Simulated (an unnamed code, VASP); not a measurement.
**Zn16Mo3S6 (MoS2 on Zn): VASP beside the unnamed code**

Wanted: the spread between two codes on one cell, functional and k mesh.

Main program and level: unnamed code; plane waves, with VASP 6.6.1 beside it; single point at PBE with D3(BJ).

## Step 1: The structure

The cell holds 25 atoms: 16 Zn, 3 Mo and 6 S. Cell: a = 5.453 Å, b = 5.453 Å, c = 30.109 Å, α = 90.0°, β = 90.0°, γ = 120.0°. It derives from MoS2. As first built, before any earlier steps moved the atoms (in the runner's words): MoS2 on 4 layers of Zn, the metal strained to the sheet. Vacuum lies along c.

## Step 2: VASP: single point, PBE with D3(BJ)

With cell and atoms fixed, the geometry can't cause a difference; cores, projectors, grids and the points listed under the comparison can.

Lines of VASP's logs that name or quote its potential files are left out.

File INCAR:

```
SYSTEM = Zn16Mo3S6
PREC = Normal
ENCUT = 330
EDIFF = 1E-06
NELM = 120
ISMEAR = 1
SIGMA = 0.1
LREAL = .FALSE.
ALGO = Fast
GGA = PE
IVDW = 12
NBANDS = 156
LASPH = .TRUE.
LORBIT = 11
LWAVE = .FALSE.
LCHARG = .TRUE.
KPAR = 4
IDIPOL = 3
LDIPOL = .TRUE.
DIPOL = 0.5 0.5 0.478
LVHAR = .TRUE.
LVACPOTAV = .TRUE.
NEDOS = 1500
```

File POSCAR:

```
Zn16Mo3S6
1.0
    4.7221804690      2.7263521650      0.0000000000
   -4.7221804690      2.7263521650      0.0000000000
    0.0000000000      0.0000000000     30.1085499200
Zn Mo S
16 3 6
Selective dynamics
Direct
    0.0000000000      0.0000000000      0.2657052570  F F F
    0.0000000000      0.5000000000      0.2657052570  F F F
    0.5000000000      0.0000000000      0.2657052570  F F F
    0.5000000000      0.5000000000      0.2657052570  F F F
    0.1666666670      0.3333333330      0.3461891360  F F F
    0.1666666670      0.8333333330      0.3461891360  F F F
    0.6666666670      0.3333333330      0.3461891360  F F F
    0.6666666670      0.8333333330      0.3461891360  F F F
    0.0000000000      0.0000000000      0.4220807594  T T T
    0.0007062464      0.4995110028      0.4218157958  T T T
    0.4988047564      0.9992937536      0.4218157958  T T T
    0.5004889972      0.5011952436      0.4218157958  T T T
    0.1641714801      0.3333301229      0.5002260307  T T T
    0.1691586438      0.8358285199      0.5002260307  T T T
    0.6666666670      0.3333333330      0.4979592551  T T T
    0.6666698771      0.8308413562      0.5002260307  T T T
    0.3335189011      0.3333298588      0.6468499294  T T T
    0.6666701412      0.0001890423      0.6468499294  T T T
    0.9998109577      0.6664810989      0.6468499294  T T T
    0.3325652459      0.9992600378      0.5945235816  T T T
    0.6666947918      0.6674347541      0.5945235816  T T T
    0.0007399622      0.3333052082      0.5945235816  T T T
    0.3328847738      0.9995543494      0.6989261368  T T T
    0.6666695756      0.6671152262      0.6989261368  T T T
    0.0004456506      0.3333304244      0.6989261368  T T T
```

File KPOINTS:

```
Automatic mesh
0
Gamma
9 9 1
0 0 0
```

Potentials, in the order of the species: Zn, Mo_sv and S (PBE family, release 64).

The run is started by

```bash
$ mpirun -np 4 vasp_std
```

Numbers of over 12 decimals in the logs are rounded to 6 here.

What it wrote:

```text
[banner, memory and clock lines left out]
running    4 mpi-ranks, on    1 nodes
 distrk:  each k-point on    1 cores,    4 groups
 distr:  one band on    1 cores,    1 groups

 POSCAR found type information on POSCAR ZnMoS
 POSCAR found :  3 types and      25 ions
|                                                                             |
|               ----> ADVICE to this user running VASP <----                  |
|                                                                             |
|     You have a (more or less) 'large supercell' and for larger cells it     |
|     might be more efficient to use real-space projection operators.         |
|     Therefore, try LREAL= Auto in the INCAR file.                           |
|     Mind: For very accurate calculation, you might also keep the            |
|     reciprocal projection scheme (i.e. LREAL=.FALSE.).                      |
|                                                                             |

 LDA part: xc-table for (Slater+PW92), standard interpolation
 POSCAR, INCAR and KPOINTS ok, starting setup
 FFT: planning ... GRIDC
 FFT: planning ... GRID_SOFT
 FFT: planning ... GRID
 WAVECAR not read
 entering main loop
       N       E                     dE             d eps       ncg     rms          rms(c)
DAV:   1     0.234178004947E+04    0.23418E+04   -0.10152E+05  4896   0.145E+03
DAV:   2     0.238845994941E+03   -0.21029E+04   -0.20321E+04  4792   0.419E+02
DAV:   3    -0.658890781021E+02   -0.30474E+03   -0.29314E+03  5136   0.164E+02
DAV:   4    -0.869606461172E+02   -0.21072E+02   -0.20589E+02  5296   0.377E+01
DAV:   5    -0.876642198360E+02   -0.70357E+00   -0.69280E+00  5928   0.551E+00    0.439E+01
RMM:   6    -0.832178584858E+02    0.44464E+01   -0.26090E+01  5185   0.166E+01    0.171E+01
RMM:   7    -0.104156741892E+03   -0.20939E+02   -0.73763E+00  5433   0.655E+00    0.291E+01
RMM:   8    -0.840200788980E+02    0.20137E+02   -0.50565E+00  5508   0.431E+00    0.109E+01
RMM:   9    -0.836904460671E+02    0.32963E+00   -0.39875E+00  5668   0.371E+00    0.514E+00
RMM:  10    -0.823433750033E+02    0.13471E+01   -0.61812E-01  5443   0.241E+00    0.353E+00
RMM:  11    -0.822722563757E+02    0.71119E-01   -0.71668E-02  5563   0.576E-01    0.273E+00
RMM:  12    -0.821297349619E+02    0.14252E+00   -0.84160E-02  5500   0.485E-01    0.133E+00
RMM:  13    -0.820398748446E+02    0.89860E-01   -0.18666E-02  5556   0.292E-01    0.120E+00
RMM:  14    -0.820120881040E+02    0.27787E-01   -0.73428E-03  6118   0.125E-01    0.115E+00
[...]
RMM:  27    -0.817935670556E+02   -0.17011E-04   -0.62081E-05  5454   0.171E-02    0.324E-02
RMM:  28    -0.817935610517E+02    0.60039E-05   -0.27942E-05  5163   0.107E-02    0.724E-03
RMM:  29    -0.817935847375E+02   -0.23686E-04   -0.72600E-06  4114   0.660E-03    0.150E-02
RMM:  30    -0.817935743310E+02    0.10406E-04   -0.77399E-06  4131   0.401E-03    0.964E-03
RMM:  31    -0.817935769665E+02   -0.26355E-05   -0.28649E-06  3634   0.275E-03    0.484E-03
RMM:  32    -0.817935801340E+02   -0.31674E-05   -0.32342E-06  3731   0.269E-03    0.413E-03
RMM:  33    -0.817935824543E+02   -0.23203E-05   -0.12218E-06  3328   0.194E-03    0.398E-03
RMM:  34    -0.817935830066E+02   -0.55235E-06   -0.38093E-07  2568   0.117E-03
|                                                                             |
|           W    W    AA    RRRRR   N    N  II  N    N   GGGG   !!!           |
|           W    W   A  A   R    R  NN   N  II  NN   N  G    G  !!!           |
|           W    W  A    A  R    R  N N  N  II  N N  N  G       !!!           |
|           W WW W  AAAAAA  RRRRR   N  N N  II  N  N N  G  GGG   !            |
|           WW  WW  A    A  R   R   N   NN  II  N   NN  G    G                |
|           W    W  A    A  R    R  N    N  II  N    N   GGGG   !!!           |
|                                                                             |
|     Did not find any points to average over, which means that no vacuum     |
|     field-free region was found. Please increase the size of  your cell     |
|     in the dimension of the dipole correction to obtain accurate            |
|     workfunction values.                                                    |
|                                                                             |

   1 F= -.90771242E+02 E0= -.90769555E+02  d E =-.506178E-02
```

From OUTCAR (step 2):

```text
ion  position               nearest neighbor table
   1  0.000  0.000  0.266-   2 2.73   3 2.73   2 2.73   3 2.73   4 2.73   4 2.73   8 2.89   5 2.89
                             6 2.89
   2  0.000  0.500  0.266-   1 2.73   4 2.73   1 2.73   4 2.73   3 2.73   3 2.73   7 2.89   6 2.89
                             5 2.89
   3  0.500  0.000  0.266-   1 2.73   4 2.73   4 2.73   1 2.73   2 2.73   2 2.73   7 2.89   6 2.89
                             8 2.89
   4  0.500  0.500  0.266-   2 2.73   3 2.73   3 2.73   2 2.73   1 2.73   1 2.73   8 2.89   5 2.89
                             7 2.89
   5  0.167  0.333  0.346-   6 2.73   7 2.73   6 2.73   7 2.73   8 2.73   8 2.73  10 2.76  12 2.77
                             9 2.77   4 2.89   1 2.89   2 2.89
   6  0.167  0.833  0.346-   5 2.73   8 2.73   5 2.73   8 2.73   7 2.73   7 2.73  11 2.76  10 2.77
                             9 2.77   3 2.89   2 2.89   1 2.89
   7  0.667  0.333  0.346-   5 2.73   8 2.73   8 2.73   5 2.73   6 2.73   6 2.73  10 2.77  11 2.77
                            12 2.77   3 2.89   2 2.89   4 2.89
   8  0.667  0.833  0.346-   6 2.73   7 2.73   7 2.73   6 2.73   5 2.73   5 2.73  12 2.76  11 2.77
                             9 2.77   4 2.89   1 2.89   3 2.89
   9  0.000  0.000  0.422-  11 2.72  10 2.72  12 2.72  10 2.73  11 2.73  12 2.73   8 2.77   5 2.77
                             6 2.77  13 2.83  16 2.83  14 2.83
  10  0.001  0.500  0.422-  12 2.72  11 2.72   9 2.72   9 2.73  12 2.73  11 2.73   5 2.76   6 2.77
                             7 2.77  15 2.78  13 2.83  14 2.85
  11  0.499  0.999  0.422-  12 2.72  10 2.72   9 2.72   9 2.73  12 2.73  10 2.73   6 2.76   8 2.77
                             7 2.77  15 2.78  14 2.83  16 2.85
  12  0.500  0.501  0.422-  11 2.72  10 2.72   9 2.72   9 2.73  10 2.73  11 2.73   8 2.76   5 2.77
                             7 2.77  15 2.78  16 2.83  13 2.85
  13  0.164  0.333  0.500-  15 2.71  14 2.73  16 2.73  14 2.73  16 2.73  15 2.74  10 2.83   9 2.83
                            12 2.85
  14  0.169  0.836  0.500-  15 2.71  13 2.73  16 2.73  16 2.73  13 2.73  15 2.74  11 2.83   9 2.83
                            10 2.85
  15  0.667  0.333  0.498-  13 2.71  16 2.71  14 2.71  16 2.74  13 2.74  14 2.74  10 2.78  11 2.78
                            12 2.78
  16  0.667  0.831  0.500-  15 2.71  14 2.73  13 2.73  14 2.73  13 2.73  15 2.74  12 2.83   9 2.83
                            11 2.85
  17  0.334  0.333  0.647-  25 2.40  23 2.40  24 2.40  22 2.40  20 2.41  21 2.41  18 3.15  19 3.15
                            18 3.15  19 3.15  19 3.15  18 3.15
  18  0.667  0.000  0.647-  24 2.40  25 2.40  23 2.40  21 2.40  22 2.41  20 2.41  17 3.15  19 3.15
                            19 3.15  17 3.15  17 3.15  19 3.15
  19  1.000  0.666  0.647-  23 2.40  24 2.40  25 2.40  20 2.40  21 2.41  22 2.41  18 3.15  17 3.15
                            18 3.15  17 3.15  17 3.15  18 3.15
  20  0.333  0.999  0.595-  19 2.40  17 2.41  18 2.41
  21  0.667  0.667  0.595-  18 2.40  19 2.41  17 2.41
  22  0.001  0.333  0.595-  17 2.40  18 2.41  19 2.41
  23  0.333  1.000  0.699-  19 2.40  17 2.40  18 2.40
  24  0.667  0.667  0.699-  18 2.40  19 2.40  17 2.40
  25  0.000  0.333  0.699-  17 2.40  18 2.40  19 2.40

  LATTYP: Found a hexagonal cell.
 ALAT       =     5.4527043299
 C/A-ratio  =     5.5217646324

 Subroutine GETGRP returns: Found  3 space group operations
 (whereof  3 operations were pure point group operations)

The static configuration has the point symmetry C_3 .

 Found     15 irreducible k-points:

   k-points           NKPTS =     15   k-points in BZ     NKDIM =     15   number of bands    NBANDS=    156

   dimension x,y,z NGX =    24 NGY =   24 NGZ =  140
   dimension x,y,z NGXF=    48 NGYF=   48 NGZF=  280

   ENCUT  =  330.0 eV  24.25 Ry    4.92 a.u.   8.08  8.08 44.60*2*pi/ulx,y,z

   NELECT =     270.0000    total number of electrons

 k-points in reciprocal lattice and weights: Automatic mesh
   0.00000000  0.00000000  0.00000000       0.012
   0.11111111  0.00000000  0.00000000       0.074
   0.22222222  0.00000000  0.00000000       0.074
   0.33333333 -0.00000000  0.00000000       0.074
   0.44444444  0.00000000  0.00000000       0.074
   0.11111111  0.11111111  0.00000000       0.074
   0.22222222  0.11111111  0.00000000       0.074
  -0.22222222  0.33333333  0.00000000       0.074
   0.33333333  0.11111111  0.00000000       0.074
[...]
-0.33333333 -0.44444444  0.00000000       0.074
   0.33333333  0.33333333  0.00000000       0.025

 dipolmoment           0.000000      0.000000      0.048345 electrons x Angstroem

 average (electrostatic) potential at core
       1 -39.1149       2 -39.1169       3 -39.1169       4 -39.1169       5 -39.4040
       6 -39.4040       7 -39.4072       8 -39.4040       9 -39.4377      10 -39.4450
      11 -39.4450      12 -39.4450      13 -39.2036      14 -39.2036      15 -39.2240
      16 -39.2036      17 -82.2997      18 -82.2997      19 -82.2997      20 -92.1928
      21 -92.1928      22 -92.1928      23 -92.0613      24 -92.0613      25 -92.0613

 E-fermi :   0.5350

 k-point     1 :       0.0000    0.0000    0.0000
  band No.  band energies     occupation
    ...
    132      -0.8773      2.00000
    133      -0.8773      2.00000
    134      -0.8197      2.00000
    135      -0.7236      2.00000
    136      -0.2897      2.00000
    137       0.9159     -0.00000
    138       0.9975     -0.00000
    139       0.9975     -0.00000
    140       1.0762     -0.00000
    141       1.0762     -0.00000
    ...

 k-point     2 :       0.1111    0.0000    0.0000
  band No.  band energies     occupation
    ...
    132      -0.8615      2.00000
    133      -0.5852      2.00000
    134      -0.5539      2.00000
    135      -0.3777      2.00000
    136      -0.2826      2.00000
    137       0.8288     -0.00026
    138       0.8779     -0.00001
    139       1.1154     -0.00000
    140       1.1726     -0.00000
    141       1.2460     -0.00000
    ...

 k-point     3 :       0.2222    0.0000    0.0000
  band No.  band energies     occupation
    ...
    132      -0.5648      2.00000
    133      -0.2592      2.00000
    134      -0.0931      2.00000
    135      -0.0708      2.00000
    136      -0.0130      2.00000
    137       1.3381     -0.00000
    138       1.3936     -0.00000
    139       1.4020     -0.00000
    140       1.4882     -0.00000
    141       1.6513     -0.00000
    ...

 Edisp (eV)   -8.97766

  Total     -13.88966   -13.88966    -0.89524     0.00002    -0.00000     0.00000
  in kB     -28.70502   -28.70502    -1.85013     0.00004    -0.00000     0.00000
  external pressure =      -19.75 kB  Pullay stress =        0.00 kB

  energy-cutoff  :      330.00
  volume of cell :      775.25
      direct lattice vectors                 reciprocal lattice vectors
     4.722180469  2.726352165  0.000000000     0.105883289  0.183395236  0.000000000
    -4.722180469  2.726352165  0.000000000    -0.105883289  0.183395236  0.000000000
     0.000000000  0.000000000 30.108549920     0.000000000  0.000000000  0.033213157

 POSITION                                       TOTAL-FORCE (eV/Angst)
 -----------------------------------------------------------------------------------
      0.00000      0.00000      8.00000        -0.000000      0.000000      0.102054
     -2.36109      1.36318      8.00000         0.000989      0.004654      0.101632
      2.36109      1.36318      8.00000         0.003536     -0.003184      0.101632
      0.00000      2.72635      8.00000        -0.004525     -0.001470      0.101632
     -0.78703      1.36318     10.42325         0.006878     -0.004854     -0.151450
     -3.14812      2.72635     10.42325        -0.007643     -0.003530     -0.151450
      1.57406      2.72635     10.42325        -0.000000      0.000000     -0.158957
     -0.78703      4.08953     10.42325         0.000764      0.008384     -0.151450
      0.00000      0.00000     12.70824        -0.000000      0.000000      0.023774
     -2.35545      1.36377     12.70026         0.006838      0.005163      0.020794
     -2.36340      4.08434     12.70026         0.001052     -0.008503      0.020794
     -0.00334      2.73094     12.70026        -0.007890      0.003340      0.020794
     -0.79880      1.35636     15.06108        -0.001551      0.004161      0.018214
     -3.14814      2.73995     15.06108         0.004379     -0.000738      0.018214
      1.57406      2.72635     14.99283        -0.000000      0.000000      0.007049
     -0.77525      4.08274     15.06108        -0.002828     -0.003424      0.018214
      0.00089      1.81806     19.47571        -0.007147     -0.005032     -0.008693
      3.14724      1.81809     19.47571         0.007931     -0.003674     -0.008693
      1.57404      4.54290     19.47571        -0.000784      0.008706     -0.008693
     -3.14825      3.63102     17.90024        -0.001795     -0.000667      0.020167
     -0.00349      3.63731     17.90024         0.000320      0.001888      0.020167
     -1.57043      0.91072     17.90024         0.001475     -0.001221      0.020167
     -3.14813      3.63270     21.04365        -0.000226      0.014987      0.008029
     -0.00210      3.63637     21.04365         0.013092     -0.007298      0.008029
     -1.57194      0.90999     21.04365        -0.012866     -0.007690      0.008029
 -----------------------------------------------------------------------------------
    total drift:                               -0.000005     -0.000473      0.041750

  FREE ENERGIE OF THE ION-ELECTRON SYSTEM (eV)
  ---------------------------------------------------
  free  energy   TOTEN  =       -90.7712420973 eV

  energy  without entropy=      -90.7661803143  energy(sigma->0) =      -90.76955484

 vacuum level on the upper side and lower side of the slab         5.142         4.800

 total charge
# of ion       s       p       d       tot
------------------------------------------
    1        0.596   0.375   9.711  10.682
    2        0.596   0.375   9.711  10.682
    3        0.596   0.375   9.711  10.682
    4        0.596   0.375   9.711  10.682
    5        0.595   0.440   9.714  10.749
    6        0.595   0.440   9.714  10.749
    7        0.595   0.440   9.714  10.749
    8        0.595   0.440   9.714  10.749
    9        0.598   0.443   9.716  10.758
   10        0.599   0.447   9.716  10.762
   11        0.599   0.447   9.716  10.762
   12        0.599   0.447   9.716  10.762
   13        0.596   0.386   9.716  10.698
   14        0.596   0.386   9.716  10.698
   15        0.603   0.391   9.714  10.707
   16        0.596   0.386   9.716  10.698
   17        2.291   6.221   3.961  12.474
   18        2.291   6.221   3.961  12.474
   19        2.291   6.221   3.961  12.474
   20        1.367   2.343   0.000   3.710
   21        1.367   2.343   0.000   3.710
   22        1.367   2.343   0.000   3.710
   23        1.364   2.342   0.000   3.706
   24        1.364   2.342   0.000   3.706
   25        1.364   2.342   0.000   3.706
--------------------------------------------------
tot         24.616  39.312 167.310 231.238

[... 3 further parts left out ...]
```

This run has no spin polarisation, so a moment on Mo, if there is one, isn't seen.

(Continued in part 2 of 2.)

[Lines on the potential files, build, host, timing and source positions are cut from VASP's logs without a mark.]

[Logs are printed without paths, hosts, clocks, repeated set-up lines and the standing remarks that a program may print on its own settings, such as how far it seeks lower states.]

[Hosts, paths, dates, database ids (printed as entryN), source tags and the programs' standing remarks are cut or masked in the printed files.]
